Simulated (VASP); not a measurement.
OSZICAR of a VASP run on Ag₁₆:

### OSZICAR
```
       N       E                     dE             d eps       ncg     rms          rms(c)
DAV:   1    -0.399768210508E+02   -0.39977E+02   -0.19259E-05  1262   0.317E-02    0.688E-03
DAV:   2    -0.399768131891E+02    0.78617E-05   -0.95315E-06  1246   0.358E-02    0.539E-03
DAV:   3    -0.399768128695E+02    0.31964E-06   -0.22096E-06   850   0.547E-03    0.177E-03
DAV:   4    -0.399768131079E+02   -0.23849E-06   -0.20958E-07   686   0.174E-03
   1 F= -.39976813E+02 E0= -.39977189E+02  d E =0.112767E-02
```

Problem. Which electronic solver shows in the log?

Solution. It is blocked Davidson (ALGO = Normal, or the opening steps of other solvers). The INCAR had ALGO = Normal.

Problem. Can the final energy be trusted as converged?

Solution. The run converged. It stopped with EDIFF = 1E-6, NELM = 100 (PBE GGA, plane waves, VASP's PBE PAW potentials (set 64)).

The cell is a thin slab with vacuum, built from Ag (fcc): (100) face.
